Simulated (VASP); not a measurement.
Here is the system:

```xyz
3
Lattice="0.0000 2.5342 2.5342 2.5342 0.0000 2.5342 2.5342 2.5342 0.0000" Properties=species:S:1:pos:R:3 pbc="T T T"
Zr     0.0000     0.0000     0.0000
O      1.2671     1.2671     1.2671
O      3.8013     3.8013     3.8013
```

Method: PBEsol GGA, VASP's PBE PAW potentials (set 64) (plane waves; VASP 6.6.1). Settings: 650 eV cut-off, 7×7×7 Γ-centred mesh, Gaussian smearing of 0.050 eV, potentials Zr_sv O.

Question: Give the elastic stiffness tensor with the ions relaxed (GPa, in the frame of the cell).

Answer: 
```json
[
 {"": "xx", "xx": "549", "yy": "107", "zz": "107", "yz": "0.0", "xz": "0.0", "xy": "0.0"},
 {"": "yy", "xx": "107", "yy": "549", "zz": "107", "yz": "0.0", "xz": "0.0", "xy": "0.0"},
 {"": "zz", "xx": "107", "yy": "107", "zz": "549", "yz": "0.0", "xz": "0.0", "xy": "0.0"},
 {"": "yz", "xx": "0.0", "yy": "0.0", "zz": "0.0", "yz": "67.9", "xz": "0.0", "xy": "0.0"},
 {"": "xz", "xx": "0.0", "yy": "0.0", "zz": "0.0", "yz": "0.0", "xz": "67.9", "xy": "0.0"},
 {"": "xy", "xx": "0.0", "yy": "0.0", "zz": "0.0", "yz": "0.0", "xz": "0.0", "xy": "67.9"}
]
```

Question: Estimate the Hill bulk modulus, Hill shear modulus, Young's modulus, Poisson's ratio.

Answer: 
| Item | Result |
|---|---|
| Hill bulk modulus | 254 GPa |
| Hill shear modulus | 112 GPa |
| Young's modulus | 292 GPa |
| Poisson's ratio | 0.309 |

The structure comes from a measured ZrO2 entry (Fm-3m) of the Crystallography Open Database, whose conditions weren't checked. It was relaxed first, with its cubic symmetry kept. Cubic zirconia is a high-temperature phase: in static calculations it is unstable against a shift of the oxygen atoms that doubles the cell, which this three-atom cell can't show. The constants are those of the ideal cubic structure.
